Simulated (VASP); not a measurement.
# GdNi: structure and properties in VASP, part 3 of 14

Wanted: the relaxed cell of GdNi and its properties. The start is a cell from a database of measured crystal structures.

VASP 6.6.1, plane waves and PAW; the level of theory is named at each step.

Still holding for the runs below: The k-mesh is coarse for a metal. A U on the itinerant d states of such a compound is hard to justify; it moves the bands at the Fermi level and favours large moments.

So far, largest spin moment in the PAW sphere (μB): step 2 (magnetic start: ferromagnetic) 7.01.

### 3. Magnetic start: antiferromagnetic within the cell

This step: PBEsol, DFT+U (Gd f 7 eV, Ni d 3 eV), spin-polarised from an antiferromagnetic start; plane waves and PAW (Gd, Ni) (VASP 6.6.1).

Next, a pattern with opposite moments.

The input, INCAR:

```
SYSTEM = GdNi
PREC = Accurate
ENCUT = 450
EDIFF = 1E-06
NELM = 150
ISMEAR = 1
SIGMA = 0.2
LREAL = .FALSE.
ALGO = Normal
GGA = PS
NBANDS = 36
ISPIN = 2
MAGMOM = 7 -7 1 -1
LDAU = .TRUE.
LDAUTYPE = 2
LDAUL = 3 2
LDAUU = 7 3
LDAUJ = 0 0
LDAUPRINT = 1
LASPH = .TRUE.
LMAXMIX = 6
AMIX = 0.2
BMIX = 1E-04
AMIX_MAG = 0.8
BMIX_MAG = 1E-04
LORBIT = 11
LWAVE = .FALSE.
LCHARG = .FALSE.
KPAR = 8
ISIF = 2
```

The input, POSCAR:

```
GdNi
1.0
    1.8890000000     -5.1825000000      0.0000000000
    1.8890000000      5.1825000000      0.0000000000
    0.0000000000      0.0000000000      4.2210000000
Gd Ni
2 2
Direct
    0.8600000000      0.1400000000      0.2500000000
    0.1400000000      0.8600000000      0.7500000000
    0.5720000000      0.4280000000      0.2500000000
    0.4280000000      0.5720000000      0.7500000000
```

The input, KPOINTS:

```
Automatic mesh
0
Gamma
6 6 5
0 0 0
```

PAW data sets: Gd and Ni (PBE family, release 64).

Launch:

```
> mpirun -np 8 vasp_std
```

What it wrote:

```text
[banner, memory and clock lines left out]
running    8 mpi-ranks, on    1 nodes
 distrk:  each k-point on    1 cores,    8 groups
 distr:  one band on    1 cores,    1 groups

 POSCAR found type information on POSCAR GdNi
 POSCAR found :  2 types and       4 ions
 [... a notice as in an earlier step ...]

 [... a notice as in an earlier step ...]

 LDA part: xc-table for (Slater+PW92), standard interpolation
 POSCAR, INCAR and KPOINTS ok, starting setup
 FFT: planning ... GRIDC
 FFT: planning ... GRID_SOFT
 FFT: planning ... GRID
 WAVECAR not read
 entering main loop
       N       E                     dE             d eps       ncg     rms          rms(c)
DAV:   1     0.405600781354E+03    0.40560E+03   -0.18068E+04  8016   0.675E+03
DAV:   2     0.806783690596E+02   -0.32492E+03   -0.30045E+03  7448   0.518E+02
DAV:   3    -0.580241304501E+01   -0.86481E+02   -0.84162E+02  8880   0.276E+02
DAV:   4    -0.177071318515E+02   -0.11905E+02   -0.11758E+02 10956   0.106E+02
DAV:   5    -0.206436953817E+02   -0.29366E+01   -0.29240E+01 11168   0.458E+01    0.692E+01
DAV:   6    -0.320879745314E+02   -0.11444E+02   -0.21565E+01  9648   0.239E+02    0.743E+01
DAV:   7    -0.326697682224E+02   -0.58179E+00   -0.69009E+00 10936   0.331E+01    0.514E+01
DAV:   8    -0.333532425746E+02   -0.68347E+00   -0.55737E+00 10320   0.405E+01    0.516E+01
DAV:   9    -0.331005070648E+02    0.25274E+00   -0.27911E+00 10420   0.132E+01    0.367E+01
DAV:  10    -0.330804008768E+02    0.20106E-01   -0.67348E-01  9984   0.814E+00    0.144E+01
DAV:  11    -0.331157625153E+02   -0.35362E-01   -0.19877E-01  9992   0.575E+00    0.855E+00
DAV:  12    -0.331222601921E+02   -0.64977E-02   -0.54586E-02 10376   0.248E+00    0.676E+00
DAV:  13    -0.331230478310E+02   -0.78764E-03   -0.15707E-02 10040   0.872E-01    0.713E+00
DAV:  14    -0.331235273331E+02   -0.47950E-03   -0.42143E-03  9808   0.677E-01    0.607E+00
DAV:  15    -0.331234910760E+02    0.36257E-04   -0.17418E-03 10360   0.473E-01    0.521E+00
DAV:  16    -0.331221483353E+02    0.13427E-02   -0.91683E-03  9888   0.126E+00    0.234E+00
DAV:  17    -0.331221351248E+02    0.13211E-04   -0.22502E-03  9976   0.416E-01    0.207E+00
DAV:  18    -0.331218633922E+02    0.27173E-03   -0.63789E-04 10752   0.399E-01    0.160E+00
DAV:  19    -0.331216022985E+02    0.26109E-03   -0.60611E-04 11032   0.370E-01    0.976E-01
DAV:  20    -0.331215592184E+02    0.43080E-04   -0.53177E-04 11136   0.392E-01    0.230E-01
DAV:  21    -0.331215589361E+02    0.28227E-06   -0.21704E-04 10904   0.165E-01    0.111E-01
DAV:  22    -0.331215629064E+02   -0.39703E-05   -0.37938E-05  9632   0.520E-02    0.112E-01
DAV:  23    -0.331215632312E+02   -0.32485E-06   -0.10541E-05  8736   0.325E-02    0.934E-02
DAV:  24    -0.331215625605E+02    0.67075E-06   -0.16911E-06  4512   0.263E-02
   1 F= -.33121563E+02 E0= -.33118097E+02  d E =-.103962E-01  mag=    -0.0000
```

It took 53 s on 8 MPI ranks of Intel Xeon 6975P-C (Granite Rapids), shared host; peak memory 2.8 GiB; 5.5 min of CPU time.

Parts of OUTCAR (step 3):

```text
 Found     39 irreducible k-points:

   k-points           NKPTS =     39   k-points in BZ     NKDIM =     39   number of bands    NBANDS=     36

   NELECT =      56.0000    total number of electrons

atom =   1  type =  1  l = 3

 onsite density matrix

spin component  1

  0.9905  0.0000  0.0001 -0.0000 -0.0000 -0.0000 -0.0000
  0.0000  0.9906  0.0000  0.0000  0.0000  0.0000 -0.0000
  0.0001  0.0000  0.9904  0.0000  0.0000  0.0000 -0.0000
 -0.0000  0.0000  0.0000  0.9908 -0.0000 -0.0002  0.0000
 -0.0000  0.0000  0.0000 -0.0000  0.9904  0.0000 -0.0000
 -0.0000  0.0000  0.0000 -0.0002  0.0000  0.9906  0.0000
 -0.0000 -0.0000 -0.0000  0.0000 -0.0000  0.0000  0.9905

spin component  2

  0.0025  0.0000  0.0006  0.0000  0.0000  0.0000 -0.0000
  0.0000  0.0029  0.0000 -0.0000  0.0000 -0.0000 -0.0000
  0.0006  0.0000  0.0022 -0.0000  0.0000 -0.0000 -0.0000
  0.0000 -0.0000 -0.0000  0.0024  0.0000 -0.0004 -0.0000
  0.0000  0.0000  0.0000  0.0000  0.0028 -0.0000  0.0005
  0.0000 -0.0000 -0.0000 -0.0004 -0.0000  0.0034  0.0000
 -0.0000 -0.0000 -0.0000 -0.0000  0.0005  0.0000  0.0027

 occupancies and eigenvectors

  o =  0.0017  v =  0.0000  0.0000  0.0000  0.0000  0.0000  0.0000  0.0000  0.6189  0.0000 -0.7855 -0.0000  0.0000 -0.0000 -0.0000      0.0000  0.0000  0.0000  0.0000  0.0000  0.0000  0.0000  0.0000  0.0000  0.0000  0.0000  0.0000  0.0000  0.0000
  o =  0.0022  v =  0.0000  0.0000  0.0000  0.0000  0.0000  0.0000  0.0000  0.0000  0.0000 -0.0000 -0.0000 -0.6588 -0.0000  0.7523      0.0000  0.0000  0.0000  0.0000  0.0000  0.0000  0.0000  0.0000  0.0000  0.0000  0.0000  0.0000  0.0000  0.0000
  o =  0.0022  v =  0.0000  0.0000  0.0000  0.0000  0.0000  0.0000  0.0000 -0.0000  0.0000  0.0000 -0.9369  0.0000 -0.3495 -0.0000      0.0000  0.0000  0.0000  0.0000  0.0000  0.0000  0.0000  0.0000  0.0000  0.0000  0.0000  0.0000  0.0000  0.0000
  o =  0.0029  v =  0.0000  0.0000  0.0000  0.0000  0.0000  0.0000  0.0000 -0.0000  1.0000 -0.0000  0.0000 -0.0000 -0.0000 -0.0000      0.0000  0.0000  0.0000  0.0000  0.0000  0.0000  0.0000  0.0000  0.0000  0.0000  0.0000  0.0000  0.0000  0.0000
  o =  0.0030  v =  0.0000  0.0000  0.0000  0.0000  0.0000  0.0000  0.0000  0.7855  0.0000  0.6189  0.0000  0.0000 -0.0000  0.0000      0.0000  0.0000  0.0000  0.0000  0.0000  0.0000  0.0000  0.0000  0.0000  0.0000  0.0000  0.0000  0.0000  0.0000
  o =  0.0033  v =  0.0000  0.0000  0.0000  0.0000  0.0000  0.0000  0.0000 -0.0000  0.0000 -0.0000  0.0000  0.7523  0.0000  0.6588      0.0000  0.0000  0.0000  0.0000  0.0000  0.0000  0.0000  0.0000  0.0000  0.0000  0.0000  0.0000  0.0000  0.0000
  o =  0.0035  v =  0.0000  0.0000  0.0000  0.0000  0.0000  0.0000  0.0000  0.0000  0.0000  0.0000 -0.3495 -0.0000  0.9369 -0.0000      0.0000  0.0000  0.0000  0.0000  0.0000  0.0000  0.0000  0.0000  0.0000  0.0000  0.0000  0.0000  0.0000  0.0000
  o =  0.9903  v = -0.6553  0.0000  0.7553 -0.0000 -0.0000 -0.0000 -0.0000  0.0000  0.0000  0.0000  0.0000  0.0000  0.0000  0.0000      0.0000  0.0000  0.0000  0.0000  0.0000  0.0000  0.0000  0.0000  0.0000  0.0000  0.0000  0.0000  0.0000  0.0000
  o =  0.9904  v =  0.0000 -0.0000  0.0000 -0.0000  0.9578 -0.0000  0.2874  0.0000  0.0000  0.0000  0.0000  0.0000  0.0000  0.0000      0.0000  0.0000  0.0000  0.0000  0.0000  0.0000  0.0000  0.0000  0.0000  0.0000  0.0000  0.0000  0.0000  0.0000
  o =  0.9905  v =  0.0000  0.0000  0.0000 -0.0000 -0.2874 -0.0000  0.9578  0.0000  0.0000  0.0000  0.0000  0.0000  0.0000  0.0000      0.0000  0.0000  0.0000  0.0000  0.0000  0.0000  0.0000  0.0000  0.0000  0.0000  0.0000  0.0000  0.0000  0.0000
  o =  0.9905  v =  0.0000 -0.0000  0.0000  0.5268 -0.0000  0.8500  0.0000  0.0000  0.0000  0.0000  0.0000  0.0000  0.0000  0.0000      0.0000  0.0000  0.0000  0.0000  0.0000  0.0000  0.0000  0.0000  0.0000  0.0000  0.0000  0.0000  0.0000  0.0000
  o =  0.9906  v =  0.0000 -1.0000  0.0000 -0.0000 -0.0000 -0.0000  0.0000  0.0000  0.0000  0.0000  0.0000  0.0000  0.0000  0.0000      0.0000  0.0000  0.0000  0.0000  0.0000  0.0000  0.0000  0.0000  0.0000  0.0000  0.0000  0.0000  0.0000  0.0000
  o =  0.9906  v = -0.7553 -0.0000 -0.6553  0.0000  0.0000  0.0000  0.0000  0.0000  0.0000  0.0000  0.0000  0.0000  0.0000  0.0000      0.0000  0.0000  0.0000  0.0000  0.0000  0.0000  0.0000  0.0000  0.0000  0.0000  0.0000  0.0000  0.0000  0.0000
  o =  0.9909  v =  0.0000  0.0000  0.0000 -0.8500  0.0000  0.5268 -0.0000  0.0000  0.0000  0.0000  0.0000  0.0000  0.0000  0.0000      0.0000  0.0000  0.0000  0.0000  0.0000  0.0000  0.0000  0.0000  0.0000  0.0000  0.0000  0.0000  0.0000  0.0000

atom =   2  type =  1  l = 3

 onsite density matrix

spin component  1

  0.0025  0.0000  0.0006  0.0000  0.0000 -0.0000 -0.0000
  0.0000  0.0029  0.0000 -0.0000  0.0000 -0.0000 -0.0000
  0.0006  0.0000  0.0022 -0.0000  0.0000 -0.0000 -0.0000
  0.0000 -0.0000 -0.0000  0.0024  0.0000 -0.0004 -0.0000
  0.0000  0.0000  0.0000  0.0000  0.0028 -0.0000  0.0005
 -0.0000 -0.0000 -0.0000 -0.0004 -0.0000  0.0034 -0.0000
 -0.0000 -0.0000 -0.0000 -0.0000  0.0005 -0.0000  0.0027

spin component  2

  0.9905  0.0000  0.0001 -0.0000  0.0000 -0.0000 -0.0000
  0.0000  0.9906  0.0000 -0.0000  0.0000  0.0000 -0.0000
  0.0001  0.0000  0.9904  0.0000  0.0000  0.0000 -0.0000
 -0.0000 -0.0000  0.0000  0.9908 -0.0000 -0.0002  0.0000
[...]
o =  0.8878  v =  0.0000  0.0000  0.0000 -1.0000  0.0000  0.0000  0.0000  0.0000  0.0000  0.0000      0.0000  0.0000  0.0000  0.0000  0.0000  0.0000  0.0000  0.0000  0.0000  0.0000

atom =   4  type =  2  l = 2

 onsite density matrix

spin component  1

  0.8745  0.0000 -0.0000 -0.0000  0.0000
  0.0000  0.8222  0.0000 -0.0000 -0.0000
 -0.0000  0.0000  0.8459  0.0000  0.0246
 -0.0000 -0.0000  0.0000  0.8764 -0.0000
  0.0000 -0.0000  0.0246 -0.0000  0.8511

spin component  2

  0.8672  0.0000 -0.0000  0.0000  0.0000
  0.0000  0.8222  0.0000 -0.0000  0.0000
 -0.0000  0.0000  0.8566  0.0000  0.0144
  0.0000 -0.0000  0.0000  0.8878 -0.0000
  0.0000  0.0000  0.0144 -0.0000  0.8508

 occupancies and eigenvectors

  o =  0.8222  v =  0.0000  0.0000  0.0000  0.0000  0.0000  0.0000  1.0000  0.0000 -0.0000 -0.0000      0.0000  0.0000  0.0000  0.0000  0.0000  0.0000  0.0000  0.0000  0.0000  0.0000
  o =  0.8222  v =  0.0000 -1.0000  0.0000  0.0000 -0.0000  0.0000  0.0000  0.0000  0.0000  0.0000      0.0000  0.0000  0.0000  0.0000  0.0000  0.0000  0.0000  0.0000  0.0000  0.0000
  o =  0.8238  v =  0.0000  0.0000  0.7430 -0.0000 -0.6693  0.0000  0.0000  0.0000  0.0000  0.0000      0.0000  0.0000  0.0000  0.0000  0.0000  0.0000  0.0000  0.0000  0.0000  0.0000
  o =  0.8390  v =  0.0000  0.0000  0.0000  0.0000  0.0000  0.0000 -0.0000  0.6330 -0.0000 -0.7741      0.0000  0.0000  0.0000  0.0000  0.0000  0.0000  0.0000  0.0000  0.0000  0.0000
  o =  0.8672  v =  0.0000  0.0000  0.0000  0.0000  0.0000  1.0000  0.0000  0.0000  0.0000  0.0000      0.0000  0.0000  0.0000  0.0000  0.0000  0.0000  0.0000  0.0000  0.0000  0.0000
  o =  0.8684  v =  0.0000  0.0000  0.0000  0.0000  0.0000  0.0000 -0.0000  0.7741 -0.0000  0.6330      0.0000  0.0000  0.0000  0.0000  0.0000  0.0000  0.0000  0.0000  0.0000  0.0000
  o =  0.8733  v =  0.0000  0.0000 -0.6693 -0.0000 -0.7430  0.0000  0.0000  0.0000  0.0000  0.0000      0.0000  0.0000  0.0000  0.0000  0.0000  0.0000  0.0000  0.0000  0.0000  0.0000
  o =  0.8745  v =  1.0000  0.0000  0.0000  0.0000  0.0000  0.0000  0.0000  0.0000  0.0000  0.0000      0.0000  0.0000  0.0000  0.0000  0.0000  0.0000  0.0000  0.0000  0.0000  0.0000
  o =  0.8764  v =  0.0000  0.0000 -0.0000  1.0000 -0.0000  0.0000  0.0000  0.0000  0.0000  0.0000      0.0000  0.0000  0.0000  0.0000  0.0000  0.0000  0.0000  0.0000  0.0000  0.0000
  o =  0.8878  v =  0.0000  0.0000  0.0000  0.0000  0.0000  0.0000  0.0000  0.0000  1.0000  0.0000      0.0000  0.0000  0.0000  0.0000  0.0000  0.0000  0.0000  0.0000  0.0000  0.0000

 E-fermi :   4.6356

 spin component 1
 k-point     1 :       0.0000    0.0000    0.0000
  band No.  band energies     occupation
    ...
     23       2.9561      1.00000
     24       3.0711      1.00000
     25       3.1194      1.00000
     26       3.3257      1.00000
     27       3.4130      1.00000
     28       5.4905     -0.00000
     29       5.8288     -0.00000
     30       5.8390     -0.00000
     31       6.7085     -0.00000
     32       6.7253     -0.00000
    ...

 k-point     2 :       0.1667   -0.0000    0.0000
  band No.  band energies     occupation
    ...
     23       2.9510      1.00000
     24       3.0046      1.00000
     25       3.1256      1.00000
     26       3.3621      1.00000
     27       3.4304      1.00000
     28       4.7715      0.04756
     29       5.2692     -0.00004
     30       6.0056     -0.00000
     31       6.5838     -0.00000
     32       6.6700     -0.00000
    ...

 k-point     3 :       0.3333   -0.0000    0.0000
  band No.  band energies     occupation
    ...
     24       2.9713      1.00000
     25       3.1946      1.00000
     26       3.2676      1.00000
     27       3.5602      1.00000
     28       4.2063      1.00484
     29       4.8894     -0.03518
     30       5.1389     -0.00108
     31       6.3443     -0.00000
     32       6.4528     -0.00000
     33       7.6072     -0.00000
    ...

 k-point     4 :       0.5000   -0.0000    0.0000
  band No.  band energies     occupation
    ...
     25       3.2290      1.00000
     26       3.2866      1.00000
     27       3.4142      1.00000
     28       4.1728      1.00255
     29       4.5777      0.73433
     30       5.2395     -0.00008
     31       5.4590     -0.00000
     32       6.3363     -0.00000
     33       7.2623     -0.00000
     34       8.1128     -0.00000
    ...

  Total       -2.2789943     -2.4812701     -2.5875257      0.0000000      0.0000000      0.0000000
  in kB      -44.1811688    -48.1025397    -50.1624391      0.0000000      0.0000000      0.0000000
  external PRESSURE =     -47.4820492 kB  Pullay stress =       0.0000000 kB

 POSITION                                       TOTAL-FORCE (eV/Angst)
 -----------------------------------------------------------------------------------
      1.88900     -3.73140      1.05525         0.000000     -0.318797      0.000000
      1.88900      3.73140      3.16575         0.000000      0.318797      0.000000
      1.88900     -0.74628      1.05525         0.000000      0.055645      0.000000
      1.88900      0.74628      3.16575         0.000000     -0.055645     -0.000000
 -----------------------------------------------------------------------------------
    total drift:                                0.000000     -0.000000      0.000000

  FREE ENERGIE OF THE ION-ELECTRON SYSTEM (eV)
  ---------------------------------------------------
  free  energy   TOTEN  =       -33.1215625605 eV

  energy  without entropy=      -33.1111663478  energy(sigma->0) =      -33.11809716

 total charge
# of ion       s       p       d       f       tot
--------------------------------------------------
    1        2.067   5.577   0.569   6.947  15.161
    2        2.067   5.577   0.569   6.947  15.161
    3        0.556   0.282   8.528   0.000   9.366
    4        0.556   0.282   8.528   0.000   9.366
--------------------------------------------------
tot          5.247  11.718  18.194  13.894  49.052

 magnetization (x)
# of ion       s       p       d       f       tot
--------------------------------------------------
    1        0.006  -0.071   0.100   6.910   6.945
    2       -0.006   0.071  -0.100  -6.910  -6.945
    3        0.002  -0.001   0.014   0.000   0.015
    4       -0.002   0.001  -0.014   0.000  -0.015
--------------------------------------------------
tot          0.000   0.000   0.000   0.000   0.000

[... 8 parts as in an earlier step ...]

[... 5 further parts left out ...]
```

At this level the cell is under a tension of 4.7 GPa, so at these settings it is away from equilibrium.

This step gave:

| Item | Value |
| --- | --- |
| SCF cycles | 24 |
| bands | 36 |
| free energy (TOTEN) | -33.12 eV |
| energy at zero smearing | -33.12 eV |
| Fermi energy | 4.636 eV |
| pressure | -4.748 GPa |

Spin moment in the PAW sphere by atom:

```
atom  spin moment in the PAW sphere (μB)
 Gd1                                6.95
 Gd2                               -6.95
 Ni3                                0.01
 Ni4                               -0.01
```

Force by atom:

| atom | x (eV/Å) | y (eV/Å) | z (eV/Å) | size |
| --- | --- | --- | --- | --- |
| Gd1 | 0.000 | -0.319 | 0.000 | 0.319 |
| Gd2 | 0.000 | 0.319 | 0.000 | 0.319 |
| Ni3 | 0.000 | 0.056 | 0.000 | 0.056 |
| Ni4 | 0.000 | -0.056 | 0.000 | 0.056 |

The energy lies +15.1 meV an atom from the first pattern. The run ends antiferromagnetic with a largest moment of 6.95 μB, and the mesh shows no gap.

(Part 3 of 14 ends here.)

[Lines on the potential files, build, host, timing and source positions are cut from VASP's logs without a mark.]

[Logs are printed without paths, hosts, clocks, repeated set-up lines and the standing remarks that a program may print on its own settings, such as how far it seeks lower states.]

[Hosts, paths, dates, database ids (printed as entryN), source tags and the programs' standing remarks are cut or masked in the printed files.]

[A measured line is paired with the nearest computed mode of its activity, which favours agreement.]

[In band tables of VASP the shares of atoms and orbitals are scaled to a sum of 1 inside the atoms' spheres.]
